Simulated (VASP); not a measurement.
Method: PBEsol GGA, VASP's PBE PAW potentials (set 64) (plane waves; VASP).

Input for VASP

### KPOINTS
```
kpoints
0
Gamma
 9 9 9
0 0 0
```

### POSCAR
```
VSe
1
    3.5490000000     0.0000000000     0.0000000000
    0.0000000000     3.5490000000     0.0000000000
    0.0000000000     0.0000000000     3.5490000000
V Se
1 1
Direct
  0.0000000000   0.0000000000   0.0000000000
  0.5000000000   0.5000000000   0.5000000000
```

**INCAR**
```
! general
SYSTEM  = VSe
PREC    = Accurate
ENCUT   = 400
LREAL   = .FALSE.
LASPH   = .TRUE.

! electronic loop
EDIFF   = 1E-6
NELM    = 100
ALGO    = Normal
LMAXMIX = 4

! smearing
ISMEAR  = 1
SIGMA   = 0.1

! functional
GGA     = PS

! spin
ISPIN   = 2
MAGMOM  = 2.0 0.0

! ions
IBRION  = 2
NSW     = 60
ISIF    = 3
EDIFFG  = -0.01

! output
LWAVE   = .FALSE.
LCHARG  = .FALSE.
LORBIT  = 10
```

POTCAR, in this order: V_sv Se (PBE.64 set). Program: vasp_std.

The run wrote:

### OSZICAR
```
...
DAV:   4    -0.142946103592E+02    0.10623E+01   -0.10671E+01  2032   0.353E+01    0.839E+00
DAV:   5    -0.141110505978E+02    0.18356E+00   -0.97178E-01  2040   0.115E+01    0.386E+00
DAV:   6    -0.141215845538E+02   -0.10534E-01   -0.23650E-01  2152   0.493E+00    0.154E+00
DAV:   7    -0.141254438934E+02   -0.38593E-02   -0.14231E-02  2110   0.115E+00    0.101E+00
DAV:   8    -0.141212983319E+02    0.41456E-02   -0.20863E-02  2156   0.154E+00    0.199E-01
DAV:   9    -0.141212743507E+02    0.23981E-04   -0.19479E-03  2226   0.416E-01    0.710E-02
DAV:  10    -0.141212939932E+02   -0.19643E-04   -0.48494E-05  2062   0.692E-02    0.385E-02
DAV:  11    -0.141212826415E+02    0.11352E-04   -0.22380E-05  2236   0.429E-02    0.153E-02
DAV:  12    -0.141212808142E+02    0.18273E-05   -0.94068E-06  2116   0.301E-02    0.412E-03
DAV:  13    -0.141212806998E+02    0.11436E-06   -0.40259E-07   980   0.609E-03
   2 F= -.14121281E+02 E0= -.14121453E+02  d E =-.120641E+01  mag=    -1.1261
       N       E                     dE             d eps       ncg     rms          rms(c)
DAV:   1    -0.208936955283E+02   -0.67724E+01   -0.13310E+02  2026   0.151E+02    0.284E+01
DAV:   2    -0.154223425082E+02    0.54714E+01   -0.39873E+01  2020   0.777E+01    0.100E+01
DAV:   3    -0.143707011996E+02    0.10516E+01   -0.74804E+00  2084   0.283E+01    0.446E+00
DAV:   4    -0.141083795832E+02    0.26232E+00   -0.17432E+00  2026   0.150E+01    0.288E+00
DAV:   5    -0.140982170596E+02    0.10163E-01   -0.12209E-01  2094   0.440E+00    0.981E-01
DAV:   6    -0.141023800181E+02   -0.41630E-02   -0.90820E-03  2236   0.989E-01    0.505E-01
DAV:   7    -0.141064488066E+02   -0.40688E-02   -0.33215E-03  2250   0.474E-01    0.550E-01
DAV:   8    -0.141014388525E+02    0.50100E-02   -0.17533E-03  2122   0.375E-01    0.487E-01
DAV:   9    -0.140885524578E+02    0.12886E-01   -0.33320E-02  2186   0.154E+00    0.273E-01
DAV:  10    -0.140915520619E+02   -0.29996E-02   -0.74934E-03  2296   0.638E-01    0.482E-01
DAV:  11    -0.140893496176E+02    0.22024E-02   -0.20261E-03  2118   0.419E-01    0.302E-01
DAV:  12    -0.140922986104E+02   -0.29490E-02   -0.12276E-02  2176   0.929E-01    0.455E-01
DAV:  13    -0.140917575571E+02    0.54105E-03   -0.92421E-04  2014   0.307E-01    0.439E-01
DAV:  14    -0.140910194361E+02    0.73812E-03   -0.21674E-04  2208   0.129E-01    0.364E-01
DAV:  15    -0.140891457077E+02    0.18737E-02   -0.16427E-03  2194   0.331E-01    0.156E-01
DAV:  16    -0.140888278346E+02    0.31787E-03   -0.68931E-04  2270   0.202E-01    0.341E-02
DAV:  17    -0.140888442731E+02   -0.16438E-04   -0.36595E-05  1996   0.639E-02    0.326E-02
DAV:  18    -0.140888425563E+02    0.17169E-05   -0.17737E-06  1482   0.139E-02    0.199E-02
DAV:  19    -0.140888417502E+02    0.80608E-06   -0.12219E-07   980   0.371E-03
   3 F= -.14088842E+02 E0= -.14088638E+02  d E =-.117397E+01  mag=    -0.0063
       N       E                     dE             d eps       ncg     rms          rms(c)
DAV:   1    -0.160124503747E+02   -0.19236E+01   -0.34215E+01  2032   0.833E+01    0.137E+01
DAV:   2    -0.155327953618E+02    0.47966E+00   -0.23704E+01  2128   0.551E+01    0.765E+00
DAV:   3    -0.142085778460E+02    0.13242E+01   -0.36931E+00  2072   0.202E+01    0.155E+00
DAV:   4    -0.141810230478E+02    0.27555E-01   -0.61663E-01  2176   0.521E+00    0.161E+00
DAV:   5    -0.141418434565E+02    0.39180E-01   -0.19473E-01  2110   0.484E+00    0.635E-01
DAV:   6    -0.141423744867E+02   -0.53103E-03   -0.65487E-03  2080   0.892E-01    0.453E-01
DAV:   7    -0.141460741249E+02   -0.36996E-02   -0.24510E-03  2216   0.427E-01    0.564E-01
DAV:   8    -0.141423699337E+02    0.37042E-02   -0.15282E-02  2130   0.983E-01    0.476E-01
DAV:   9    -0.141413156433E+02    0.10543E-02   -0.55398E-03  2102   0.654E-01    0.243E-01
DAV:  10    -0.141408350767E+02    0.48057E-03   -0.57798E-04  2082   0.225E-01    0.133E-02
DAV:  11    -0.141408405152E+02   -0.54385E-05   -0.21784E-05  2134   0.392E-02    0.143E-02
DAV:  12    -0.141408429431E+02   -0.24279E-05   -0.85439E-06  2032   0.244E-02    0.191E-02
DAV:  13    -0.141408402359E+02    0.27072E-05   -0.23957E-06  1340   0.135E-02    0.426E-03
DAV:  14    -0.141408402725E+02   -0.36619E-07   -0.19649E-07   980   0.447E-03
   4 F= -.14140840E+02 E0= -.14140224E+02  d E =-.122597E+01  mag=    -0.0001
       N       E                     dE             d eps       ncg     rms          rms(c)
DAV:   1    -0.142126121875E+02   -0.71772E-01   -0.12975E+00  2056   0.156E+01    0.269E+00
DAV:   2    -0.141755036937E+02    0.37108E-01   -0.64005E-01  2044   0.906E+00    0.134E+00
DAV:   3    -0.141463936441E+02    0.29110E-01   -0.11533E-01  2128   0.369E+00    0.334E-01
DAV:   4    -0.141445735780E+02    0.18201E-02   -0.86696E-03  2032   0.910E-01    0.142E-01
DAV:   5    -0.141445356731E+02    0.37905E-04   -0.13286E-04  2172   0.155E-01    0.466E-02
DAV:   6    -0.141445337034E+02    0.19697E-05   -0.19965E-05  2094   0.495E-02    0.177E-02
DAV:   7    -0.141445356802E+02   -0.19768E-05   -0.80010E-07  1392   0.765E-03    0.218E-02
DAV:   8    -0.141445303225E+02    0.53577E-05   -0.33815E-06  1686   0.151E-02    0.861E-03
DAV:   9    -0.141445299713E+02    0.35119E-06   -0.36234E-07   980   0.593E-03
   5 F= -.14144530E+02 E0= -.14143961E+02  d E =-.122966E+01  mag=     0.0000
       N       E                     dE             d eps       ncg     rms          rms(c)
DAV:   1    -0.141716887453E+02   -0.27158E-01   -0.53902E-01  2056   0.101E+01    0.175E+00
DAV:   2    -0.141563962572E+02    0.15292E-01   -0.26639E-01  2044   0.589E+00    0.861E-01
DAV:   3    -0.141442026919E+02    0.12194E-01   -0.47339E-02  2128   0.237E+00    0.210E-01
DAV:   4    -0.141434646667E+02    0.73803E-03   -0.34154E-03  2008   0.561E-01    0.883E-02
DAV:   5    -0.141434515078E+02    0.13159E-04   -0.56156E-05  2176   0.938E-02    0.301E-02
DAV:   6    -0.141434491349E+02    0.23729E-05   -0.99200E-06  2080   0.374E-02    0.513E-03
DAV:   7    -0.141434487635E+02    0.37140E-06   -0.70414E-07  1124   0.662E-03
   6 F= -.14143449E+02 E0= -.14142920E+02  d E =-.122857E+01  mag=     0.0012
       N       E                     dE             d eps       ncg     rms          rms(c)
DAV:   1    -0.142536422896E+02   -0.11019E+00   -0.20424E+00  2032   0.198E+01    0.339E+00
DAV:   2    -0.142062511380E+02    0.47391E-01   -0.11552E+00  2060   0.122E+01    0.183E+00
DAV:   3    -0.141456387864E+02    0.60612E-01   -0.21122E-01  2188   0.492E+00    0.361E-01
DAV:   4    -0.141432467474E+02    0.23920E-02   -0.11646E-02  1984   0.828E-01    0.146E-01
DAV:   5    -0.141432526495E+02   -0.59022E-05   -0.16779E-03  2260   0.408E-01    0.139E-01
DAV:   6    -0.141433554989E+02   -0.10285E-03   -0.41005E-04  2050   0.213E-01    0.158E-01
DAV:   7    -0.141430796681E+02    0.27583E-03   -0.18190E-04  2174   0.113E-01    0.374E-02
DAV:   8    -0.141430677696E+02    0.11898E-04   -0.33801E-05  2014   0.557E-02    0.135E-02
DAV:   9    -0.141430683178E+02   -0.54817E-06   -0.12591E-06  1268   0.120E-02
   7 F= -.14143068E+02 E0= -.14142470E+02  d E =0.380446E-03  mag=     0.0002
       N       E                     dE             d eps       ncg     rms          rms(c)
DAV:   1    -0.141745632409E+02   -0.31495E-01   -0.56922E-01  2056   0.104E+01    0.179E+00
DAV:   2    -0.141585523165E+02    0.16011E-01   -0.28573E-01  2044   0.606E+00    0.893E-01
DAV:   3    -0.141453451160E+02    0.13207E-01   -0.51406E-02  2128   0.246E+00    0.217E-01
DAV:   4    -0.141445627714E+02    0.78234E-03   -0.36583E-03  2008   0.579E-01    0.904E-02
DAV:   5    -0.141445488613E+02    0.13910E-04   -0.59569E-05  2184   0.965E-02    0.318E-02
DAV:   6    -0.141445491692E+02   -0.30791E-06   -0.11165E-05  2068   0.382E-02    0.178E-02
DAV:   7    -0.141445479285E+02    0.12408E-05   -0.40761E-07  1112   0.640E-03    0.143E-02
DAV:   8    -0.141445454239E+02    0.25046E-05   -0.13698E-06  1218   0.960E-03    0.583E-03
DAV:   9    -0.141445452777E+02    0.14617E-06   -0.25678E-07   980   0.382E-03
   8 F= -.14144545E+02 E0= -.14143980E+02  d E =-.109651E-02  mag=    -0.0001
```

File OUTCAR:
```
------------------------ aborting loop because EDIFF is reached ----------------------------------------
  FORCE on cell =-STRESS in cart. coord.  units (eV):
  Direction    XX          YY          ZZ          XY          YZ          ZX
  --------------------------------------------------------------------------------------
  Total       -0.0044762     -0.0044762     -0.0044762      0.0000000      0.0000000      0.0000000
  in kB       -0.2534394     -0.2534394     -0.2534394      0.0000000      0.0000000      0.0000000
  external PRESSURE =      -0.2534394 kB  Pullay stress =       0.0000000 kB
  volume of cell :       28.30
      direct lattice vectors                 reciprocal lattice vectors
     3.047304918  0.000000000 -0.000000000     0.328158825  0.000000000 -0.000000000
    -0.000000000  3.047304918 -0.000000000    -0.000000000  0.328158825  0.000000000
     0.000000000 -0.000000000  3.047304918     0.000000000  0.000000000  0.328158825
 POSITION                                       TOTAL-FORCE (eV/Angst)
 -----------------------------------------------------------------------------------
      0.00000     -0.00000      3.04730         0.000000      0.000000      0.000000
      1.52365      1.52365      1.52365        -0.000000     -0.000000      0.000000
 -----------------------------------------------------------------------------------
    total drift:                               -0.000000      0.000000      0.000000
  FREE ENERGIE OF THE ION-ELECTRON SYSTEM (eV)
  ---------------------------------------------------
  free  energy   TOTEN  =       -14.1445452777 eV

  energy  without entropy=      -14.1428481690  energy(sigma->0) =      -14.14397957

 total charge

# of ion       s       p       d       tot
------------------------------------------
    1        2.212   6.162   3.167  11.541
    2        1.455   2.349   0.125   3.928
--------------------------------------------------
tot          3.666   8.511   3.292  15.469

 magnetization (x)

# of ion       s       p       d       tot
------------------------------------------
    1       -0.000  -0.000  -0.000  -0.000
    2       -0.000  -0.000  -0.000  -0.000
--------------------------------------------------
tot         -0.000  -0.000  -0.000  -0.000

 reached required accuracy - stopping structural energy minimisation
```
(Selected blocks of OUTCAR.)

**CONTCAR**
```
VSe
   1.00000000000000
     3.0473049184165917    0.0000000000000000   -0.0000000000000000
    -0.0000000000000000    3.0473049184165917   -0.0000000000000000
     0.0000000000000000   -0.0000000000000000    3.0473049184165917
  V               Se
     1     1
Direct
     0.0000000000000000    0.0000000000000000    1.0000000000000000
     0.5000000000000000    0.5000000000000000    0.5000000000000000
```

Energy and stress use the plane-wave basis of the starting cell. The moments were started parallel, and other spin orders were not tried in this run.

The structure was generated: VSe was put into the CsCl type type (Pm-3m), which need not be its known phase. This run relaxes it. Symmetry was kept, so distortions that lower it aren't found. VASP warned that the highest band is occupied, so more bands are needed.
